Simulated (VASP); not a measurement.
OSZICAR of a VASP run on Fe₆SrTiO₃:

File OSZICAR:
```
       N       E                     dE             d eps       ncg     rms          rms(c)
DAV:   1    -0.172397418038E+03   -0.17240E+03   -0.25449E-01 10800   0.260E+00    0.292E+00
DAV:   2    -0.206991816282E+03   -0.34594E+02   -0.48157E+01 10048   0.661E+01    0.722E+01
DAV:   3    -0.172898936493E+03    0.34093E+02   -0.27634E+01  9917   0.455E+01    0.100E+01
DAV:   4    -0.172747846059E+03    0.15109E+00   -0.26229E+00  8635   0.952E+00    0.561E+00
DAV:   5    -0.172445002756E+03    0.30284E+00   -0.30416E-01  8625   0.816E+00    0.272E+00
DAV:   6    -0.172342908155E+03    0.10209E+00   -0.22074E-01  8570   0.476E+00    0.149E+00
DAV:   7    -0.172336860493E+03    0.60477E-02   -0.98020E-02  9073   0.356E+00    0.172E+00
DAV:   8    -0.172326504010E+03    0.10356E-01   -0.55393E-02  8495   0.250E+00    0.855E-01
DAV:   9    -0.172323856076E+03    0.26479E-02   -0.10418E-02  8913   0.982E-01    0.434E-01
DAV:  10    -0.172325126845E+03   -0.12708E-02   -0.48909E-03  8498   0.808E-01    0.546E-01
DAV:  11    -0.172324142649E+03    0.98420E-03   -0.16981E-03  7995   0.458E-01    0.359E-01
DAV:  12    -0.172324261251E+03   -0.11860E-03   -0.58145E-04  8337   0.205E-01    0.356E-01
DAV:  13    -0.172324460161E+03   -0.19891E-03   -0.29901E-04  7915   0.173E-01    0.277E-01
DAV:  14    -0.172324799892E+03   -0.33973E-03   -0.46678E-04  9468   0.289E-01    0.272E-01
DAV:  15    -0.172324767619E+03    0.32273E-04   -0.59961E-04  8441   0.257E-01    0.154E-01
DAV:  16    -0.172324999172E+03   -0.23155E-03   -0.11465E-04  7995   0.813E-02    0.171E-01
DAV:  17    -0.172325099320E+03   -0.10015E-03   -0.53521E-05  8222   0.568E-02    0.133E-01
DAV:  18    -0.172325244573E+03   -0.14525E-03   -0.10277E-04  8125   0.676E-02    0.757E-02
DAV:  19    -0.172325152951E+03    0.91622E-04   -0.27527E-05  8642   0.383E-02    0.594E-02
DAV:  20    -0.172325030340E+03    0.12261E-03   -0.31879E-05  8338   0.248E-02    0.486E-02
DAV:  21    -0.172324958121E+03    0.72219E-04   -0.72602E-06  7125   0.235E-02    0.460E-02
DAV:  22    -0.172324941219E+03    0.16902E-04   -0.50271E-06  6769   0.116E-02    0.407E-02
DAV:  23    -0.172324999170E+03   -0.57951E-04   -0.62538E-06  6209   0.145E-02    0.403E-02
DAV:  24    -0.172325138921E+03   -0.13975E-03   -0.71466E-06  6618   0.118E-02    0.338E-02
DAV:  25    -0.172325272285E+03   -0.13336E-03   -0.56518E-06  6148   0.758E-03    0.253E-02
DAV:  26    -0.172325399451E+03   -0.12717E-03   -0.76099E-06  5898   0.877E-03    0.218E-02
DAV:  27    -0.172325268644E+03    0.13081E-03   -0.70682E-06  6373   0.130E-02    0.208E-02
DAV:  28    -0.172325167350E+03    0.10129E-03   -0.37642E-06  5669   0.137E-02    0.152E-02
DAV:  29    -0.172325140291E+03    0.27059E-04   -0.74205E-07  4453   0.592E-03    0.128E-02
DAV:  30    -0.172325129869E+03    0.10423E-04   -0.54131E-07  4224   0.495E-03    0.101E-02
DAV:  31    -0.172325165850E+03   -0.35981E-04   -0.51349E-07  3996   0.433E-03    0.110E-02
DAV:  32    -0.172325181375E+03   -0.15526E-04   -0.34095E-07  3959   0.480E-03    0.109E-02
DAV:  33    -0.172325197035E+03   -0.15659E-04   -0.45382E-07  3925   0.278E-03    0.979E-03
DAV:  34    -0.172325208390E+03   -0.11355E-04   -0.24056E-07  3858   0.220E-03    0.812E-03
DAV:  35    -0.172325249769E+03   -0.41379E-04   -0.51797E-07  4348   0.382E-03    0.616E-03
DAV:  36    -0.172325343873E+03   -0.94104E-04   -0.30542E-06  5795   0.750E-03    0.317E-03
DAV:  37    -0.172325369066E+03   -0.25193E-04   -0.67730E-07  4603   0.314E-03    0.324E-03
DAV:  38    -0.172325388829E+03   -0.19763E-04   -0.31746E-07  4386   0.241E-03    0.323E-03
DAV:  39    -0.172325410707E+03   -0.21878E-04   -0.42303E-07  4582   0.260E-03    0.324E-03
DAV:  40    -0.172325421553E+03   -0.10846E-04   -0.27308E-07  4458   0.198E-03    0.244E-03
DAV:  41    -0.172325424569E+03   -0.30162E-05   -0.10102E-07  4190   0.168E-03    0.215E-03
DAV:  42    -0.172325425429E+03   -0.85951E-06   -0.95043E-08  3880   0.111E-03
   1 F= -.17232543E+03 E0= -.17232462E+03  d E =-.241465E-02  mag=    30.3623
```

Q: Which electronic solver shows in the log?

A: It is blocked Davidson (ALGO = Normal, or the opening steps of other solvers). The INCAR had ALGO = Normal.

Q: How was spin treated?

A: Collinear spin (ISPIN = 2): the summary line carries one mag value, 30.36 μB in the cell.

Q: Can the final energy be trusted as converged?

A: The calculation finished and met its thresholds. It stopped with EDIFF = 1E-6, NELM = 100 (PBE GGA, plane waves, VASP's PBE PAW potentials (set 64)). This was a single-point run with the atoms held fixed, so electronic convergence does not show that the structure is relaxed.   The moments were started parallel, and other spin orders were not tried in this run.

The cell is a stack of two materials on one in-plane lattice.
